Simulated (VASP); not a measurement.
# Vibrations of WS2 (Tungstenite) at several levels of theory

Aim: the vibrations of WS2 (Tungstenite) at the zone centre, at several levels of theory. The starting structure is a measured crystal structure from the Crystallography Open Database.

Calculated with VASP 6.6.1; Kohn-Sham DFT with plane waves and PAW; LDA, PBEsol, PBE, PBEsol + D3(BJ), r2SCAN, LDA+U (W d 6.2 eV) and r2SCAN + rVV10.

## (1) Starting point

Symmetry: P6_3/mmc, No. 194, hexagonal system. Conventional cell: a = 3.153 Å, b = 3.153 Å, c = 12.323 Å, α = 90.00°, β = 90.00°, γ = 120.00°. Nearest to W lie 6 S at 2.40 Å. S has 3 W at 2.40 Å nearest. Farther neighbours and most contacts between anions are not listed.

## (2) Modes with LDA

LDA, the lowest rung, knows the local density alone. The cell comes from a relaxation at this level, not shown (102.73 Å³).

Contents of INCAR:

```
SYSTEM = WS2
PREC = Accurate
ENCUT = 450
EDIFF = 1E-08
NELM = 100
ISMEAR = 0
SIGMA = 0.03
LREAL = .FALSE.
ALGO = Normal
GGA = CA
NBANDS = 24
LORBIT = 11
LWAVE = .FALSE.
LCHARG = .FALSE.
KPAR = 4
IBRION = 8
LEPSILON = .TRUE.
ISIF = 2
```

Contents of POSCAR:

```
WS2
1.0
    3.1248429331      0.0000000000      0.0000000000
   -1.5624214666      2.7061933629      0.0000000000
    0.0000000000      0.0000000000     12.1479040869
W S
2 4
Direct
    0.6666666667      0.3333333333      0.7500000000
    0.3333333333      0.6666666667      0.2500000000
    0.6666666667      0.3333333333      0.3786453902
    0.3333333333      0.6666666667      0.8786453902
    0.6666666667      0.3333333333      0.1213546098
    0.3333333333      0.6666666667      0.6213546098
```

Contents of KPOINTS:

```
Automatic mesh
0
Gamma
8 8 2
0 0 0
```

Potentials, in the order of the species: W and S (LDA family, release 64).

The run is started by

```
> mpirun -np 4 vasp_std
```

The log of the run:

```text
[banner, memory and clock lines left out]
running    4 mpi-ranks, on    1 nodes
 distrk:  each k-point on    1 cores,    4 groups
 distr:  one band on    1 cores,    1 groups

 POSCAR found type information on POSCAR W S
 POSCAR found :  2 types and       6 ions
 LDA part: xc-table for (Slater(with rela. corr.)+CA(PZ))
 , standard interpolation
 POSCAR, INCAR and KPOINTS ok, starting setup
 FFT: planning ... GRIDC
 FFT: planning ... GRID_SOFT
 FFT: planning ... GRID
 WAVECAR not read
 entering main loop
       N       E                     dE             d eps       ncg     rms          rms(c)
DAV:   1     0.161450384960E+03    0.16145E+03   -0.15181E+04   960   0.119E+03
DAV:   2    -0.432697280056E+02   -0.20472E+03   -0.19681E+03  1288   0.253E+02
DAV:   3    -0.551507984219E+02   -0.11881E+02   -0.11799E+02  1288   0.615E+01
DAV:   4    -0.553828137849E+02   -0.23202E+00   -0.23151E+00  1264   0.919E+00
DAV:   5    -0.553887999454E+02   -0.59862E-02   -0.59833E-02  1296   0.135E+00    0.418E+01
DAV:   6    -0.531342677972E+02    0.22545E+01   -0.93951E+00  1344   0.149E+01    0.188E+01
DAV:   7    -0.528371619363E+02    0.29711E+00   -0.33597E+00  1232   0.101E+01    0.857E+00
DAV:   8    -0.526914571891E+02    0.14570E+00   -0.50020E-01  1304   0.437E+00    0.136E+00
DAV:   9    -0.526876209888E+02    0.38362E-02   -0.62868E-02  1312   0.139E+00    0.477E-01
DAV:  10    -0.526857185228E+02    0.19025E-02   -0.14237E-02  1320   0.644E-01    0.297E-01
DAV:  11    -0.526856119410E+02    0.10658E-03   -0.18295E-03  1360   0.251E-01    0.743E-02
DAV:  12    -0.526855552418E+02    0.56699E-04   -0.27456E-04  1336   0.103E-01    0.406E-02
DAV:  13    -0.526855541203E+02    0.11215E-05   -0.32625E-05  1352   0.292E-02    0.724E-03
DAV:  14    -0.526855539653E+02    0.15496E-06   -0.99899E-07  1336   0.557E-03    0.321E-03
DAV:  15    -0.526855539618E+02    0.35370E-08   -0.18561E-07  1304   0.227E-03    0.337E-03
DAV:  16    -0.526855539494E+02    0.12416E-07   -0.20229E-08   864   0.752E-04    0.122E-03
DAV:  17    -0.526855539472E+02    0.21746E-08   -0.10220E-08   840   0.528E-04
   1 F= -.52685554E+02 E0= -.52685554E+02  d E =-.517647E-13
 Linear response reoptimize wavefunctions to high precision
DAV:   1    -0.526855539468E+02    0.42292E-09   -0.34999E-09   952   0.295E-04
DAV:   2    -0.526855539468E+02   -0.46384E-10   -0.40064E-10   712   0.127E-04
 Linear response G [H, r] |phi>, progress :
  Direction:   1
       N       E                     dE             d eps       ncg     rms
RMM:   1    -0.198030468650E+03   -0.19803E+03   -0.23630E+02  2516   0.938E+01
RMM:   2    -0.151278601222E+03    0.46752E+02   -0.21402E+01  1552   0.267E+01
RMM:   3    -0.151694440660E+03   -0.41584E+00   -0.12212E+00  1675   0.405E+00
RMM:   4    -0.151727744652E+03   -0.33304E-01   -0.44319E-02  1694   0.798E-01
RMM:   5    -0.151729177836E+03   -0.14332E-02   -0.43398E-03  1762   0.189E-01
RMM:   6    -0.151729280621E+03   -0.10278E-03   -0.24034E-04  1768   0.443E-02
RMM:   7    -0.151729286651E+03   -0.60299E-05   -0.69770E-05  1854   0.151E-02
RMM:   8    -0.151729286989E+03   -0.33843E-06    0.12270E-04  1893   0.759E-03
RMM:   9    -0.151729287096E+03   -0.10725E-06    0.72740E-05  1934   0.591E-03
RMM:  10    -0.151729287642E+03   -0.54566E-06   -0.26857E-04  1745   0.536E-03
RMM:  11    -0.151729287487E+03    0.15555E-06   -0.13856E-04  1543   0.521E-03
RMM:  12    -0.151729287711E+03   -0.22403E-06   -0.22776E-04  1375   0.515E-03
RMM:  13    -0.151729287717E+03   -0.67745E-08   -0.21453E-04  1344   0.514E-03
 Linear response G [H, r] |phi>, progress :
  Direction:   2
       N       E                     dE             d eps       ncg     rms
RMM:   1    -0.210547925730E+03   -0.21055E+03   -0.44936E+02  2505   0.916E+01
RMM:   2    -0.161843644411E+03    0.48704E+02   -0.19183E+01  1597   0.250E+01
RMM:   3    -0.162299513178E+03   -0.45587E+00   -0.12389E+00  1687   0.377E+00
RMM:   4    -0.162334333725E+03   -0.34821E-01   -0.46694E-02  1694   0.755E-01
RMM:   5    -0.162335716244E+03   -0.13825E-02   -0.48146E-03  1744   0.187E-01
RMM:   6    -0.162335858301E+03   -0.14206E-03   -0.45102E-04  1777   0.480E-02
RMM:   7    -0.162335865785E+03   -0.74841E-05   -0.19348E-04  1840   0.168E-02
RMM:   8    -0.162335865744E+03    0.41693E-07    0.68160E-04  1883   0.857E-03
RMM:   9    -0.162335866911E+03   -0.11669E-05    0.28539E-04  1902   0.668E-03
RMM:  10    -0.162335866150E+03    0.76065E-06    0.31546E-04  1726   0.611E-03
RMM:  11    -0.162335867414E+03   -0.12636E-05    0.16678E-04  1551   0.592E-03
RMM:  12    -0.162335867160E+03    0.25315E-06    0.31108E-04  1390   0.587E-03
RMM:  13    -0.162335867243E+03   -0.83047E-07    0.30399E-04  1346   0.586E-03
 Linear response G [H, r] |phi>, progress :
  Direction:   3
       N       E                     dE             d eps       ncg     rms
RMM:   1    -0.206291185063E+03   -0.20629E+03   -0.25338E+02  2428   0.945E+01
RMM:   2    -0.157876434534E+03    0.48415E+02   -0.22574E+01  1506   0.255E+01
RMM:   3    -0.158542683459E+03   -0.66625E+00   -0.12622E+00  1630   0.411E+00
RMM:   4    -0.158621158461E+03   -0.78475E-01   -0.48573E-02  1680   0.797E-01
RMM:   5    -0.158625338463E+03   -0.41800E-02   -0.50606E-03  1746   0.193E-01
RMM:   6    -0.158626183808E+03   -0.84534E-03   -0.75511E-03  1782   0.501E-02
[...]
RMM:   3    -0.109769091297E+00    0.53658E-03   -0.50539E-04  5452   0.887E-02    0.113E-01
RMM:   4    -0.109611909686E+00    0.15718E-03   -0.42111E-04  5322   0.926E-02    0.144E-02
RMM:   5    -0.109650216083E+00   -0.38306E-04   -0.83783E-06  5833   0.124E-02    0.401E-03
RMM:   6    -0.109662700663E+00   -0.12485E-04   -0.21622E-07  5773   0.304E-03    0.545E-04
RMM:   7    -0.109662056559E+00    0.64410E-06    0.12236E-06  6097   0.704E-04    0.185E-04
RMM:   8    -0.109661448831E+00    0.60773E-06    0.28692E-08  6293   0.286E-04    0.522E-05
RMM:   9    -0.109661305428E+00    0.14340E-06   -0.44749E-08  6367   0.143E-04    0.238E-05
RMM:  10    -0.109661253029E+00    0.52399E-07   -0.15316E-08  6399   0.109E-04    0.622E-06
RMM:  11    -0.109661242912E+00    0.10117E-07   -0.36562E-08  6335   0.967E-05    0.189E-06
RMM:  12    -0.109661247339E+00   -0.44274E-08   -0.83800E-08  6252   0.920E-05    0.762E-07
 first order change of Fermi-energy   0.10397E+00
 force on displaced ion       1 direction 1 : -22.745   0.005   0.000
 Born effective charge ion    1 direction 1 :  -0.730   0.000   0.000
 Linear response progress:
  Degree of freedom:   2/  4
       N       E                     dE             d eps       ncg     rms          rms(c)
RMM:   1    -0.169054636421E+00   -0.16905E+00   -0.17644E-01  2069   0.166E+00
RMM:   2    -0.149019615839E+00    0.20035E-01   -0.72942E-03  1542   0.451E-01    0.199E-01
RMM:   3    -0.148378850120E+00    0.64077E-03   -0.65345E-04  1622   0.124E-01    0.119E-01
RMM:   4    -0.148283970600E+00    0.94880E-04   -0.27440E-04  1552   0.880E-02    0.499E-02
RMM:   5    -0.148411538092E+00   -0.12757E-03    0.23081E-06  1652   0.273E-02    0.147E-02
RMM:   6    -0.148448124219E+00   -0.36586E-04   -0.84793E-07  1640   0.117E-02    0.197E-03
RMM:   7    -0.148453419243E+00   -0.52950E-05    0.24774E-06  1772   0.208E-03    0.155E-03
RMM:   8    -0.148452663731E+00    0.75551E-06   -0.58560E-07  1768   0.525E-04    0.616E-04
RMM:   9    -0.148455692767E+00   -0.30290E-05    0.49569E-07  1771   0.387E-04    0.237E-04
RMM:  10    -0.148455438880E+00    0.25389E-06    0.20243E-07  1871   0.170E-04    0.780E-05
RMM:  11    -0.148455368787E+00    0.70094E-07   -0.43624E-07  1886   0.121E-04    0.583E-06
RMM:  12    -0.148455395713E+00   -0.26927E-07   -0.20335E-07  1941   0.107E-04    0.383E-06
RMM:  13    -0.148455392346E+00    0.33676E-08   -0.68872E-08  1934   0.103E-04    0.250E-06
 first order change of Fermi-energy   0.10723E-03
 force on displaced ion       1 direction 3 :  -0.000  -0.000 -34.067
 Born effective charge ion    1 direction 3 :   0.000  -0.000  -0.574
 Linear response progress:
  Degree of freedom:   3/  4
       N       E                     dE             d eps       ncg     rms          rms(c)
RMM:   1    -0.925376701415E-01   -0.92538E-01    0.28688E-03  7515   0.170E+00
RMM:   2    -0.910082365844E-01    0.15294E-02   -0.26226E-03  5326   0.280E-01    0.129E-01
RMM:   3    -0.912263764950E-01   -0.21814E-03   -0.20255E-04  5886   0.581E-02    0.758E-02
RMM:   4    -0.915712281093E-01   -0.34485E-03   -0.11676E-04  5675   0.445E-02    0.115E-02
RMM:   5    -0.914705709460E-01    0.10066E-03   -0.95969E-06  5986   0.127E-02    0.490E-03
RMM:   6    -0.914639905837E-01    0.65804E-05   -0.19082E-06  6231   0.267E-03    0.201E-03
RMM:   7    -0.914792548481E-01   -0.15264E-04   -0.16695E-06  5887   0.154E-03    0.489E-04
RMM:   8    -0.914783030647E-01    0.95178E-06    0.12088E-06  6269   0.455E-04    0.127E-04
RMM:   9    -0.914780469181E-01    0.25615E-06   -0.16215E-07  6508   0.193E-04    0.697E-05
RMM:  10    -0.914775711088E-01    0.47581E-06    0.16069E-07  6306   0.142E-04    0.100E-05
RMM:  11    -0.914776333824E-01   -0.62274E-07   -0.40129E-07  6619   0.113E-04    0.813E-06
RMM:  12    -0.914776795567E-01   -0.46174E-07   -0.39288E-08  6506   0.104E-04    0.242E-06
RMM:  13    -0.914776922517E-01   -0.12695E-07   -0.10558E-07  6018   0.101E-04    0.866E-07
RMM:  14    -0.914776757811E-01    0.16471E-07   -0.92248E-08  4770   0.997E-05    0.245E-07
RMM:  15    -0.914776583555E-01    0.17426E-07   -0.97546E-08  4404   0.996E-05    0.142E-07
RMM:  16    -0.914776969581E-01   -0.38603E-07   -0.95883E-08  4292   0.995E-05    0.839E-08
 first order change of Fermi-energy  -0.58806E-01
 force on displaced ion       3 direction 1 : -11.029  -0.001   0.001
 Born effective charge ion    3 direction 1 :   0.363   0.001   0.000
 Linear response progress:
  Degree of freedom:   4/  4
       N       E                     dE             d eps       ncg     rms          rms(c)
RMM:   1    -0.154872016379E+00   -0.15487E+00    0.73996E-03  2215   0.182E+00
RMM:   2    -0.148897514980E+00    0.59745E-02   -0.39765E-03  1575   0.350E-01    0.360E-01
RMM:   3    -0.148810492706E+00    0.87022E-04   -0.42482E-04  1651   0.104E-01    0.257E-01
RMM:   4    -0.148982078672E+00   -0.17159E-03   -0.30247E-04  1654   0.604E-02    0.352E-02
RMM:   5    -0.148989582735E+00   -0.75041E-05   -0.13791E-05  1657   0.307E-02    0.122E-02
RMM:   6    -0.148979218120E+00    0.10365E-04   -0.30887E-06  1743   0.970E-03    0.340E-03
RMM:   7    -0.148980619233E+00   -0.14011E-05   -0.12814E-06  1801   0.240E-03    0.207E-03
RMM:   8    -0.148985701272E+00   -0.50820E-05   -0.19914E-06  1831   0.137E-03    0.692E-04
RMM:   9    -0.148986847858E+00   -0.11466E-05    0.16664E-07  1843   0.588E-04    0.312E-04
RMM:  10    -0.148986959250E+00   -0.11139E-06   -0.68362E-07  1910   0.338E-04    0.186E-04
RMM:  11    -0.148986869172E+00    0.90078E-07   -0.62500E-07  1910   0.239E-04    0.872E-05
RMM:  12    -0.148986953602E+00   -0.84429E-07   -0.29614E-07  1961   0.210E-04    0.271E-05
RMM:  13    -0.148987019489E+00   -0.65887E-07   -0.37427E-08  1974   0.177E-04    0.665E-06
RMM:  14    -0.148987049574E+00   -0.30085E-07    0.21876E-07  2014   0.166E-04    0.240E-06
RMM:  15    -0.148987020099E+00    0.29475E-07    0.18150E-07  2000   0.161E-04    0.884E-07
RMM:  16    -0.148987028929E+00   -0.88298E-08    0.24404E-07  1677   0.160E-04    0.234E-07
RMM:  17    -0.148986987901E+00    0.41028E-07    0.17717E-07  1412   0.160E-04    0.157E-07
RMM:  18    -0.148987032956E+00   -0.45055E-07    0.22875E-07  1358   0.160E-04    0.652E-08
 first order change of Fermi-energy  -0.90221E+00
 force on displaced ion       3 direction 3 :   0.000  -0.000 -19.297
 Born effective charge ion    3 direction 3 :   0.000   0.000   0.281
 Born effective charges drift removed
 Linear response finished
```

Run time: 2 min. Hardware: 4 MPI ranks of Intel Xeon 6975P-C (Granite Rapids), shared host; peak memory 1.9 GiB.

Lines that name or quote the potential files are left out of all logs, and their timing lines are given in words.

(Part 1 of 4 ends here.)

[Lines on the potential files, build, host, timing and source positions are cut from VASP's logs without a mark.]

[Logs are printed without paths, hosts, clocks, repeated set-up lines and the standing remarks that a program may print on its own settings, such as how far it seeks lower states.]

[Hosts, paths, dates, database ids (printed as entryN), source tags and the programs' standing remarks are cut or masked in the printed files.]
